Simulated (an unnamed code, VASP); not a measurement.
# Al2SnSe5 (1T-SnSe2 under alpha-Al2Se3 ferroelectric layer, AA'): VASP beside the unnamed code, part 2 of 2

Wanted: the spread between two codes on one cell, functional and k mesh. Of the first pair: The structure shown is the start of the unnamed-code relaxation below; VASP solves that cell, so the two are compared at the walk's first step.

VASP 6.6.1 and the unnamed code.

So far: The structure; the unnamed code: relaxation, PBE with D3(BJ).

## Step 3: VASP: single point, PBE with D3(BJ), start cell, pair 1

Level of this step: PBE with D3(BJ); plane waves and PAW (Se, Sn_d, Al) (VASP).

The same cell, functional, mesh and smearing now go to VASP, with its own data sets.

Lines of VASP's logs that name or quote its potential files are left out.

File INCAR:

```
SYSTEM = Al2SnSe5
PREC = Accurate
ENCUT = 400
EDIFF = 1E-06
NELM = 120
ISMEAR = -1
SIGMA = 0.05
LREAL = .FALSE.
ALGO = Normal
GGA = PE
IVDW = 12
NBANDS = 33
LORBIT = 11
LWAVE = .FALSE.
LCHARG = .FALSE.
ISIF = 2
LDIPOL = .TRUE.
IDIPOL = 3
DIPOL = 0.5 0.5 0.497
LVHAR = .TRUE.
LASPH = .TRUE.
GGA_COMPAT = .FALSE.
EFERMI = MIDGAP
NELMDL = -8
KPAR = 2
```

File POSCAR:

```
Al2SnSe5
1.0
    3.8300000000      0.0000000000      0.0000000000
   -1.9150000000      3.3168770000      0.0000000000
    0.0000000000      0.0000000000     54.6226080000
Se Sn Al
5 1 2
Direct
    0.6666667169      0.3333334338      0.3917791695
    0.3333334338      0.6666668677      0.4304168157
    0.3333334338      0.6666668677      0.4871698730
    0.0000000000      0.0000000000      0.5545410062
    0.3333334338      0.6666668677      0.6082208305
    0.0000000000      0.0000000000      0.4110980018
    0.0000000000      0.0000000000      0.5104200810
    0.6666667169      0.3333334338      0.5853365332
```

File KPOINTS:

```
Automatic mesh
0
Gamma
12 12 1
0 0 0
```

PAW data sets: Se, Sn_d and Al (PBE family, release 64).

Started as:

```
$ mpirun -np 2 vasp_std
```

Numbers of over 12 decimals in the logs are rounded to 6 here.

Output:

```text
[banner, memory and clock lines left out]
running    2 mpi-ranks, on    1 nodes
 distrk:  each k-point on    1 cores,    2 groups
 distr:  one band on    1 cores,    1 groups

 POSCAR found type information on POSCAR SeSnAl
 POSCAR found :  3 types and       8 ions
 LDA part: xc-table for (Slater+PW92), standard interpolation
|                                                                             |
|           W    W    AA    RRRRR   N    N  II  N    N   GGGG   !!!           |
|           W    W   A  A   R    R  NN   N  II  NN   N  G    G  !!!           |
|           W    W  A    A  R    R  N N  N  II  N N  N  G       !!!           |
|           W WW W  AAAAAA  RRRRR   N  N N  II  N  N N  G  GGG   !            |
|           WW  WW  A    A  R   R   N   NN  II  N   NN  G    G                |
|           W    W  A    A  R    R  N    N  II  N    N   GGGG   !!!           |
|                                                                             |
|     One of the lattice vectors is very long (>50 A), but AMIN is rather     |
|     large. This can spoil convergence since charge sloshing might occur     |
|     along the long lattice vector. If problems with convergence are         |
|     observed, try to decrease AMIN to a smaller value (e.g. 0.01).          |
|     Note: This warning only applies if the self-consistency cycle is        |
|     used.                                                                   |
|                                                                             |

 POSCAR, INCAR and KPOINTS ok, starting setup
 FFT: planning ... GRIDC
 FFT: planning ... GRID_SOFT
 FFT: planning ... GRID
 WAVECAR not read
 entering main loop
       N       E                     dE             d eps       ncg     rms          rms(c)
DAV:   1     0.355438646136E+03    0.35544E+03   -0.16015E+04  1454   0.915E+02
DAV:   2     0.201949176111E+02   -0.33524E+03   -0.32545E+03  1747   0.211E+02
DAV:   3    -0.292449333954E+02   -0.49440E+02   -0.48996E+02  1538   0.947E+01
DAV:   4    -0.312580225078E+02   -0.20131E+01   -0.20044E+01  1593   0.230E+01
DAV:   5    -0.313227251091E+02   -0.64703E-01   -0.64660E-01  1692   0.379E+00
DAV:   6    -0.313249000445E+02   -0.21749E-02   -0.21745E-02  1876   0.687E-01
DAV:   7    -0.313249476687E+02   -0.47624E-04   -0.47620E-04  1820   0.942E-02
DAV:   8    -0.313249491644E+02   -0.14956E-05   -0.14957E-05  1788   0.144E-02    0.985E+00
DAV:   9    -0.303501868074E+02    0.97476E+00   -0.12146E+00  1939   0.105E+01    0.628E+00
DAV:  10    -0.302779604319E+02    0.72226E-01   -0.18627E+00  1636   0.655E+00    0.135E+00
DAV:  11    -0.302298377854E+02    0.48123E-01   -0.26579E-01  1636   0.386E+00    0.595E-01
DAV:  12    -0.302296143907E+02    0.22339E-03   -0.56290E-02  1596   0.161E+00    0.208E-01
DAV:  13    -0.302294712501E+02    0.14314E-03   -0.10357E-02  1609   0.822E-01    0.147E-01
DAV:  14    -0.302293368862E+02    0.13436E-03   -0.31860E-03  1576   0.402E-01    0.644E-02
[...]
DAV:  21    -0.302299076616E+02   -0.10417E-03   -0.66254E-06  1180   0.655E-03    0.155E-03
DAV:  22    -0.302299320310E+02   -0.24369E-04   -0.95311E-07  1160   0.302E-03    0.123E-03
DAV:  23    -0.302299444712E+02   -0.12440E-04   -0.15448E-07  1000   0.166E-03    0.728E-04
DAV:  24    -0.302299582353E+02   -0.13764E-04   -0.14424E-07  1020   0.161E-03    0.374E-04
DAV:  25    -0.302299652429E+02   -0.70076E-05   -0.63432E-08   966   0.106E-03    0.263E-04
DAV:  26    -0.302299705971E+02   -0.53543E-05   -0.57175E-08   949   0.690E-04    0.168E-04
DAV:  27    -0.302299720982E+02   -0.15011E-05   -0.25002E-08   916   0.500E-04    0.129E-04
DAV:  28    -0.302299730085E+02   -0.91030E-06   -0.10291E-08   850   0.400E-04
   1 F= -.32589046E+02 E0= -.32587775E+02  d E =-.254210E-02
```

Hardware: 2 MPI ranks of Intel Xeon at 2.60GHz (Ice Lake), shared host.

OUTCAR, selected parts (step 3):

```text
ion  position               nearest neighbor table
   1  0.667  0.333  0.392-   6 2.45   6 2.45   6 2.45
   2  0.333  0.667  0.430-   6 2.45   6 2.45   6 2.45
   3  0.333  0.667  0.487-   7 2.55   7 2.55   7 2.55
   4  0.000  0.000  0.555-   7 2.41   8 2.78   8 2.78   8 2.78
   5  0.333  0.667  0.608-   8 2.54   8 2.54   8 2.54
   6  0.000  0.000  0.411-   2 2.45   2 2.45   1 2.45   2 2.45   1 2.45   1 2.45
   7  0.000  0.000  0.510-   4 2.41   3 2.55   3 2.55   3 2.55
   8  0.667  0.333  0.585-   5 2.54   5 2.54   5 2.54   4 2.78   4 2.78   4 2.78

  LATTYP: Found a hexagonal cell.
 ALAT       =     3.8300000000
 C/A-ratio  =    14.2617775457

 Subroutine GETGRP returns: Found  6 space group operations
 (whereof  6 operations were pure point group operations)

The static configuration has the point symmetry C_3v.

 Found     19 irreducible k-points:

   k-points           NKPTS =     19   k-points in BZ     NKDIM =     19   number of bands    NBANDS=     33

   dimension x,y,z NGX =    28 NGY =   28 NGZ =  360
   dimension x,y,z NGXF=    56 NGYF=   56 NGZF=  720

   ENCUT  =  400.0 eV  29.40 Ry    5.42 a.u.   6.25  6.25 89.08*2*pi/ulx,y,z

   NELECT =      50.0000    total number of electrons

 k-points in reciprocal lattice and weights: Automatic mesh
   0.00000000  0.00000000  0.00000000       0.007
   0.08333333  0.00000000  0.00000000       0.042
   0.16666667 -0.00000000  0.00000000       0.042
   0.25000000 -0.00000000  0.00000000       0.042
   0.33333333 -0.00000000  0.00000000       0.042
   0.41666667 -0.00000000  0.00000000       0.042
   0.50000000 -0.00000000  0.00000000       0.021
   0.08333333  0.08333333  0.00000000       0.042
   0.16666667  0.08333333  0.00000000       0.083
[...]
0.33333333  0.25000000  0.00000000       0.083
   0.33333333  0.33333333  0.00000000       0.014

 dipolmoment           0.000000      0.000000      0.096931 electrons x Angstroem

 average (electrostatic) potential at core
       1 -61.4323       2 -61.4752       3 -61.2222       4 -60.1993       5 -59.8680
       6-110.8665       7 -84.0186       8 -83.2863

 E-fermi :  -2.6908

 k-point     1 :       0.0000    0.0000    0.0000
  band No.  band energies     occupation
    ...
     22      -3.1797      1.99989
     23      -3.1797      1.99989
     24      -2.8856      1.96021
     25      -2.8856      1.96021
     26      -2.7423      1.47383
     27      -1.2512      0.00000
     28      -0.7887      0.00000
     29      -0.0754      0.00000
     30       0.5386      0.00000
     31       0.5386      0.00000
    ...

 k-point     2 :       0.0833    0.0000    0.0000
  band No.  band energies     occupation
    ...
     21      -3.7455      2.00000
     22      -3.6378      2.00000
     23      -3.3773      2.00000
     24      -3.1459      1.99978
     25      -2.8278      1.87880
     26      -2.2069      0.00013
     27      -0.9625      0.00000
     28      -0.5530      0.00000
     29       0.2877      0.00000
     30       0.4042      0.00000
    ...

 k-point     3 :       0.1667   -0.0000    0.0000
  band No.  band energies     occupation
    ...
     21      -4.2862      2.00000
     22      -3.7268      2.00000
     23      -3.6329      2.00000
     24      -3.4864      2.00000
     25      -2.8420      1.90735
     26      -1.5129      0.00000
     27      -0.5813      0.00000
     28      -0.2380      0.00000
     29       0.4708      0.00000
     30       0.8636      0.00000
    ...

 Edisp (eV)   -2.35907

  Total      12.63448    12.63447     8.69997    -0.00000     0.00000    -0.00000
  in kB      29.17207    29.17207    20.08758    -0.00000     0.00000    -0.00000
  external pressure =       26.14 kB  Pullay stress =        0.00 kB

  energy-cutoff  :      400.00
  volume of cell :      693.91
      direct lattice vectors                 reciprocal lattice vectors
     3.830000000  0.000000000  0.000000000     0.261096606  0.150744209  0.000000000
    -1.915000000  3.316877000  0.000000000     0.000000000  0.301488418  0.000000000
     0.000000000  0.000000000 54.622608000     0.000000000  0.000000000  0.018307438

 POSITION                                       TOTAL-FORCE (eV/Angst)
 -----------------------------------------------------------------------------------
      1.91500      1.10563     21.40000        -0.000000      0.000000     -5.571945
     -0.00000      2.21125     23.51049         0.000000      0.000000      4.886326
     -0.00000      2.21125     26.61049         0.000000     -0.000000      1.793243
      0.00000      0.00000     30.29048        -0.000000      0.000000     -0.086289
     -0.00000      2.21125     33.22261        -0.000000     -0.000000     -0.556168
      0.00000      0.00000     22.45525        -0.000000      0.000000     -0.102364
      0.00000      0.00000     27.88048        -0.000000      0.000000     -0.094407
      1.91500      1.10563     31.97261        -0.000000      0.000000     -0.268395
 -----------------------------------------------------------------------------------
    total drift:                                0.000000     -0.000799      0.000302

  FREE ENERGIE OF THE ION-ELECTRON SYSTEM (eV)
  ---------------------------------------------------
  free  energy   TOTEN  =       -32.5890462096 eV

  energy  without entropy=      -32.5865041082  energy(sigma->0) =      -32.58777516

 vacuum level on the upper side and lower side of the slab         3.437         2.057

 total charge
# of ion       s       p       d       tot
------------------------------------------
    1        1.480   2.520   0.059   4.059
    2        1.483   2.527   0.062   4.072
    3        1.474   2.354   0.026   3.854
    4        1.454   2.382   0.023   3.860
    5        1.462   2.367   0.024   3.853
    6        1.058   1.357  10.293  12.708
    7        0.393   0.309   0.000   0.702
    8        0.361   0.291   0.000   0.652
--------------------------------------------------
tot          9.166  14.107  10.487  33.760

[... 3 further parts left out ...]
```

The gap is under twice the smearing width, so the edge states are partly filled and the run can't tell a small gap from a semimetal.

## Step 4: Comparison

Known differences besides the potentials themselves: the unnamed code cuts the interaction across the vacuum, VASP repeats the sheet with a dipole correction (LDIPOL); the data sets hold 100 valence electrons in the unnamed code (on its default PAW (the set named soft_2) files) and 50 in VASP; the cutoff is 420 eV in the unnamed code and 400 eV in VASP. Total energies have different zeros and are not compared.

Forces (eV/Å; atoms numbered as in POSCAR):

```
atom       unnamed x, y, z          VASP x, y, z
 Se1  0.000, 0.000, -5.552  0.000, 0.000, -5.572
 Se2   0.000, 0.000, 4.865   0.000, 0.000, 4.886
 Se3   0.000, 0.000, 1.800   0.000, 0.000, 1.793
 Se4  0.000, 0.000, -0.091  0.000, 0.000, -0.086
 Se5  0.000, 0.000, -0.564  0.000, 0.000, -0.556
 Sn6  0.000, 0.000, -0.100  0.000, 0.000, -0.102
 Al7  0.000, 0.000, -0.093  0.000, 0.000, -0.094
 Al8  0.000, 0.000, -0.265  0.000, 0.000, -0.268
```

The forces differ by 6.5 meV/Å r.m.s., which is 0.4 % of the r.m.s. force of 1.562 eV/Å (both taken over all components). Where the cell holds vacuum, a pressure given here is an average over it and none of the material.

## Step 5: unnamed code: relaxation, PBE with D3(BJ)

This run makes the geometry at which the two programs are then compared.

The structure compared here is the end of the unnamed-code relaxation.

This is the run of step 2 again, met here at its other cell.

## Step 6: VASP: single point, PBE with D3(BJ), relaxed cell, pair 2

The same cell, functional, mesh and smearing now go to VASP, with its own data sets.

Edit INCAR of step 3 so:

```diff
@@ -18,3 +18,3 @@
 IDIPOL = 3
-DIPOL = 0.5 0.5 0.497
+DIPOL = 0.5 0.5 0.498
 LVHAR = .TRUE.
```

File POSCAR:

```
Al2SnSe5
1.0
    3.7699536623      0.0000000000      0.0000000000
   -1.8849768312      3.2648756427      0.0000000000
    0.0000000000      0.0000000000     54.6226075050
Se Sn Al
5 1 2
Direct
    0.6666666667      0.3333333333      0.3699939230
    0.3333333333      0.6666666667      0.4292628055
    0.3333333333      0.6666666667      0.4982273808
    0.0000000000      0.0000000000      0.5611950079
    0.3333333333      0.6666666667      0.6122270153
    0.0000000000      0.0000000000      0.3995872346
    0.0000000000      0.0000000000      0.5187578059
    0.6666666667      0.3333333333      0.5897311456
```

KPOINTS is that of step 3.

Started as:

```
$ mpirun -np 2 vasp_std
```

Output:

```text
[banner, memory and clock lines left out]
running    2 mpi-ranks, on    1 nodes
[...]
LDA part: xc-table for (Slater+PW92), standard interpolation
 [... a notice as in an earlier step ...]

 POSCAR, INCAR and KPOINTS ok, starting setup
[...]
entering main loop
       N       E                     dE             d eps       ncg     rms          rms(c)
DAV:   1     0.347427130258E+03    0.34743E+03   -0.16042E+04  1438   0.924E+02
DAV:   2     0.155857803840E+02   -0.33184E+03   -0.32191E+03  1783   0.211E+02
DAV:   3    -0.327108854134E+02   -0.48297E+02   -0.47882E+02  1452   0.924E+01
DAV:   4    -0.347015919654E+02   -0.19907E+01   -0.19824E+01  1623   0.231E+01
[...]
DAV:  29    -0.338981135724E+02   -0.54033E-05   -0.25633E-07  1034   0.381E-03    0.129E-03
DAV:  30    -0.338981162467E+02   -0.26743E-05   -0.18272E-07   974   0.162E-03    0.740E-04
DAV:  31    -0.338981171246E+02   -0.87790E-06   -0.40459E-08   886   0.102E-03
   1 F= -.36166096E+02 E0= -.36163398E+02  d E =-.539747E-02
```

From OUTCAR (step 6):

```text
 Edisp (eV)   -2.26798

  Total       0.00907     0.00907     0.06107    -0.00000     0.00000    -0.00000
  in kB       0.02162     0.02162     0.14554    -0.00000     0.00000    -0.00000
  external pressure =        0.06 kB  Pullay stress =        0.00 kB

 POSITION                                       TOTAL-FORCE (eV/Angst)
 -----------------------------------------------------------------------------------
      1.88498      1.08829     20.21003        -0.000000      0.000000     -0.015548
     -0.00000      2.17658     23.44745         0.000000      0.000000      0.015466
     -0.00000      2.17658     27.21448         0.000000     -0.000000     -0.007760
      0.00000      0.00000     30.65393         0.000000     -0.000000      0.007639
     -0.00000      2.17658     33.44144         0.000000      0.000000      0.009970
      0.00000      0.00000     21.82650         0.000000      0.000000      0.000306
      0.00000      0.00000     28.33590        -0.000000     -0.000000     -0.006007
      1.88498      1.08829     32.21265         0.000000      0.000000     -0.004065
 -----------------------------------------------------------------------------------
    total drift:                                0.000000     -0.000000      0.001280

  FREE ENERGIE OF THE ION-ELECTRON SYSTEM (eV)
  ---------------------------------------------------
  free  energy   TOTEN  =       -36.1660964790 eV

  energy  without entropy=      -36.1606990132  energy(sigma->0) =      -36.16339775

[... 1 part as in an earlier step ...]

[... 2 further parts left out ...]
[key lines of the parts left out:]
E-fermi :  -2.9137
```

## Step 7: Comparison

What differs besides the data sets and the points named for the pairs above, as far as they apply: the data sets hold 100 valence electrons in the unnamed code (on its default PAW (the set named soft_2) files) and 50 in VASP. Total energies have different zeros and are not compared.

The two programs side by side:

```
              quantity  unnamed  VASP  difference
gap on the k mesh (eV)   0.132  0.133       0.000
```

The largest component of a force difference here is 15 meV/Å. A gap on the mesh is an upper bound, since the band edges may lie between its points. Where the cell holds vacuum, a pressure given here is an average over it and none of the material.

## Step 8: What came out

| Property | Result |
| --- | --- |
| r.m.s. force difference (single point, PBE with D3(BJ), start cell, pair 1) | 0.42 % of the r.m.s. force |
| difference in gap on the k mesh (single point, PBE with D3(BJ), relaxed cell, pair 2) | -4.9e-4 eV |

What this shows: The r.m.s. force difference is 0.42 % of the r.m.s. force (single point, PBE with D3(BJ), start cell, pair 1), within the 3 % picked in this series as the mark of a large difference. The data sets hold unlike numbers of valence electrons (100 in the unnamed code and 50 in VASP), so part of the differences may come from the potentials. Such differences can come from data sets, numerical settings and the points named under the comparisons, not from the functional's error against experiment.

[Lines on the potential files, build, host, timing and source positions are cut from VASP's logs without a mark.]

[Logs are printed without paths, hosts, clocks, repeated set-up lines and the standing remarks that a program may print on its own settings, such as how far it seeks lower states.]

[Hosts, paths, dates, database ids (printed as entryN), source tags and the programs' standing remarks are cut or masked in the printed files.]

[VASP runs that did not converge can be left out without a line of their own.]
